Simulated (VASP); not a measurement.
OSZICAR of a VASP run on InPd:

### OSZICAR
```
       N       E                     dE             d eps       ncg     rms          rms(c)
DAV:   1     0.163784781791E+04    0.16378E+04   -0.63617E+04  4000   0.157E+03
DAV:   2     0.174685851039E+03   -0.14632E+04   -0.14064E+04  4008   0.461E+02
DAV:   3    -0.469102238729E+02   -0.22160E+03   -0.21034E+03  4112   0.203E+02
DAV:   4    -0.605239651813E+02   -0.13614E+02   -0.13357E+02  4680   0.522E+01
DAV:   5    -0.611043011404E+02   -0.58034E+00   -0.57939E+00  5528   0.992E+00    0.153E+01
DAV:   6    -0.599490559201E+02    0.11552E+01   -0.27099E+00  5064   0.106E+01    0.736E+00
DAV:   7    -0.606867586578E+02   -0.73770E+00   -0.37955E+00  5736   0.328E+01    0.598E+00
DAV:   8    -0.596647469108E+02    0.10220E+01   -0.26209E+00  5424   0.113E+01    0.162E+00
DAV:   9    -0.596523192055E+02    0.12428E-01   -0.34573E-01  4664   0.566E+00    0.117E+00
DAV:  10    -0.596446090864E+02    0.77101E-02   -0.79039E-02  5128   0.245E+00    0.829E-01
DAV:  11    -0.596436523812E+02    0.95671E-03   -0.30667E-02  5080   0.146E+00    0.500E-01
DAV:  12    -0.596425838306E+02    0.10686E-02   -0.67703E-03  5224   0.760E-01    0.333E-01
DAV:  13    -0.596414716653E+02    0.11122E-02   -0.55549E-03  4848   0.721E-01    0.106E-01
DAV:  14    -0.596414268373E+02    0.44828E-04   -0.83085E-04  5152   0.215E-01    0.906E-02
DAV:  15    -0.596414594290E+02   -0.32592E-04   -0.22029E-04  4712   0.159E-01    0.484E-02
DAV:  16    -0.596415847882E+02   -0.12536E-03   -0.10306E-04  3664   0.101E-01    0.219E-02
DAV:  17    -0.596417327399E+02   -0.14795E-03   -0.65109E-05  3848   0.488E-02    0.135E-02
DAV:  18    -0.596418715492E+02   -0.13881E-03   -0.21159E-05  2808   0.346E-02    0.108E-02
DAV:  19    -0.596420510291E+02   -0.17948E-03   -0.17361E-05  2592   0.181E-02    0.651E-03
DAV:  20    -0.596421481512E+02   -0.97122E-04   -0.19298E-05  2616   0.172E-02    0.673E-03
DAV:  21    -0.596421675660E+02   -0.19415E-04   -0.22038E-06  2600   0.102E-02    0.274E-03
DAV:  22    -0.596421890179E+02   -0.21452E-04   -0.23813E-06  2472   0.663E-03    0.174E-03
DAV:  23    -0.596421987011E+02   -0.96832E-05   -0.84121E-07  2472   0.791E-03
   1 F= -.59642199E+02 E0= -.59639723E+02  d E =-.596422E+02
       N       E                     dE             d eps       ncg     rms          rms(c)
DAV:   1    -0.596603345636E+02   -0.18146E-01   -0.22226E+01  3968   0.129E+01    0.103E+00
DAV:   2    -0.597179032148E+02   -0.57569E-01   -0.60255E-01  5928   0.402E+00    0.507E-01
DAV:   3    -0.597211606663E+02   -0.32575E-02   -0.48201E-02  5328   0.291E+00    0.518E-01
DAV:   4    -0.597144951363E+02    0.66655E-02   -0.17573E-02  6000   0.140E+00    0.300E-01
DAV:   5    -0.597142210696E+02    0.27407E-03   -0.22218E-03  5352   0.424E-01    0.221E-01
DAV:   6    -0.597141421809E+02    0.78889E-04   -0.54717E-04  4480   0.175E-01    0.165E-01
DAV:   7    -0.597140744087E+02    0.67772E-04   -0.23777E-04  5048   0.111E-01    0.639E-02
DAV:   8    -0.597140630277E+02    0.11381E-04   -0.82485E-05  4584   0.763E-02    0.281E-02
DAV:   9    -0.597140677888E+02   -0.47612E-05   -0.22811E-05  3016   0.394E-02
   2 F= -.59714068E+02 E0= -.59711189E+02  d E =-.718691E-01
       N       E                     dE             d eps       ncg     rms          rms(c)
DAV:   1    -0.593263540063E+02    0.38771E+00   -0.20493E+02  4200   0.410E+01    0.291E+00
DAV:   2    -0.598342320537E+02   -0.50788E+00   -0.52185E+00  5864   0.113E+01    0.138E+00
DAV:   3    -0.598589196337E+02   -0.24688E-01   -0.44176E-01  5696   0.892E+00    0.150E+00
DAV:   4    -0.598062649236E+02    0.52655E-01   -0.16387E-01  5984   0.367E+00    0.872E-01
DAV:   5    -0.598043521774E+02    0.19127E-02   -0.19177E-02  5200   0.123E+00    0.660E-01
DAV:   6    -0.598039500183E+02    0.40216E-03   -0.40205E-03  4768   0.432E-01    0.483E-01
DAV:   7    -0.598032073389E+02    0.74268E-03   -0.25614E-03  4776   0.397E-01    0.137E-01
DAV:   8    -0.598031312927E+02    0.76046E-04   -0.82868E-04  5464   0.212E-01    0.842E-02
DAV:   9    -0.598031510604E+02   -0.19768E-04   -0.12601E-04  4672   0.721E-02    0.774E-02
DAV:  10    -0.598031598287E+02   -0.87683E-05   -0.17202E-05  2720   0.304E-02
   3 F= -.59803160E+02 E0= -.59800257E+02  d E =-.160961E+00
       N       E                     dE             d eps       ncg     rms          rms(c)
DAV:   1    -0.598016675907E+02    0.14835E-02   -0.90521E-01  3968   0.259E+00    0.186E-01
DAV:   2    -0.598037439219E+02   -0.20763E-02   -0.21327E-02  5936   0.714E-01    0.997E-02
DAV:   3    -0.598038939061E+02   -0.14998E-03   -0.21848E-03  5408   0.517E-01    0.100E-01
DAV:   4    -0.598036024936E+02    0.29141E-03   -0.85461E-04  5056   0.362E-01    0.495E-02
DAV:   5    -0.598035910506E+02    0.11443E-04   -0.10359E-04  4480   0.807E-02    0.333E-02
DAV:   6    -0.598035933164E+02   -0.22658E-05   -0.24877E-05  3072   0.394E-02
   4 F= -.59803593E+02 E0= -.59800683E+02  d E =-.161395E+00
       N       E                     dE             d eps       ncg     rms          rms(c)
DAV:   1    -0.597981203559E+02    0.54707E-02   -0.71727E+00  4136   0.740E+00    0.716E-01
DAV:   2    -0.598168769375E+02   -0.18757E-01   -0.20384E-01  5920   0.231E+00    0.272E-01
DAV:   3    -0.598173638525E+02   -0.48691E-03   -0.84220E-03  5560   0.119E+00    0.258E-01
DAV:   4    -0.598164332972E+02    0.93056E-03   -0.22768E-03  5840   0.503E-01    0.193E-01
DAV:   5    -0.598164119146E+02    0.21383E-04   -0.48646E-04  5232   0.182E-01    0.129E-01
DAV:   6    -0.598164015166E+02    0.10398E-04   -0.11781E-04  4568   0.789E-02    0.773E-02
DAV:   7    -0.598163912021E+02    0.10315E-04   -0.54738E-05  3808   0.683E-02    0.264E-02
DAV:   8    -0.598163905604E+02    0.64164E-06   -0.21384E-05  2640   0.369E-02
   5 F= -.59816391E+02 E0= -.59813438E+02  d E =-.127972E-01
       N       E                     dE             d eps       ncg     rms          rms(c)
DAV:   1    -0.597952092316E+02    0.21182E-01   -0.10571E+01  4120   0.900E+00    0.907E-01
DAV:   2    -0.598247050248E+02   -0.29496E-01   -0.32203E-01  5912   0.286E+00    0.352E-01
DAV:   3    -0.598252155858E+02   -0.51056E-03   -0.11613E-02  5416   0.139E+00    0.317E-01
DAV:   4    -0.598240037835E+02    0.12118E-02   -0.31791E-03  5688   0.569E-01    0.248E-01
DAV:   5    -0.598239520232E+02    0.51760E-04   -0.71370E-04  5128   0.221E-01    0.166E-01
DAV:   6    -0.598239314728E+02    0.20550E-04   -0.18559E-04  5128   0.978E-02    0.994E-02
DAV:   7    -0.598239142588E+02    0.17214E-04   -0.73339E-05  4088   0.792E-02    0.362E-02
DAV:   8    -0.598239128776E+02    0.13812E-05   -0.32913E-05  3320   0.450E-02
   6 F= -.59823913E+02 E0= -.59821128E+02  d E =-.203196E-01
       N       E                     dE             d eps       ncg     rms          rms(c)
DAV:   1    -0.598224077511E+02    0.15065E-02   -0.96287E-01  4120   0.269E+00    0.218E-01
DAV:   2    -0.598243981521E+02   -0.19904E-02   -0.21045E-02  5904   0.668E-01    0.747E-02
DAV:   3    -0.598244708945E+02   -0.72742E-04   -0.79613E-04  5752   0.295E-01    0.809E-02
DAV:   4    -0.598243817474E+02    0.89147E-04   -0.23189E-04  5192   0.165E-01    0.597E-02
DAV:   5    -0.598243856079E+02   -0.38604E-05   -0.29774E-05  3008   0.447E-02
   7 F= -.59824386E+02 E0= -.59821706E+02  d E =-.207923E-01
       N       E                     dE             d eps       ncg     rms          rms(c)
DAV:   1    -0.598224743963E+02    0.19074E-02   -0.16744E+00  4016   0.369E+00    0.234E-01
DAV:   2    -0.598259875154E+02   -0.35131E-02   -0.36590E-02  5880   0.963E-01    0.116E-01
DAV:   3    -0.598261214161E+02   -0.13390E-03   -0.22899E-03  5288   0.485E-01    0.116E-01
DAV:   4    -0.598258439430E+02    0.27747E-03   -0.97924E-04  5192   0.356E-01    0.720E-02
DAV:   5    -0.598258298849E+02    0.14058E-04   -0.14776E-04  4896   0.108E-01    0.499E-02
DAV:   6    -0.598258254119E+02    0.44730E-05   -0.56384E-05  3968   0.637E-02
   8 F= -.59825825E+02 E0= -.59823391E+02  d E =-.143980E-02
```

Problem. Which electronic solver shows in the log?

Solution. It is blocked Davidson (ALGO = Normal, or the opening steps of other solvers). The INCAR had ALGO = Normal.

Problem. Can the final energy be trusted as converged?

Solution. Self-consistency was reached. It stopped with EDIFF = 1E-5, NELM = 100, NSW = 50 and EDIFFG = -0.03 after 8 ionic steps (PBE GGA, plane waves, VASP's PBE PAW potentials (set 64)).

The cell is a thin slab with vacuum, built from PdIn (CsCl type): (110) face.
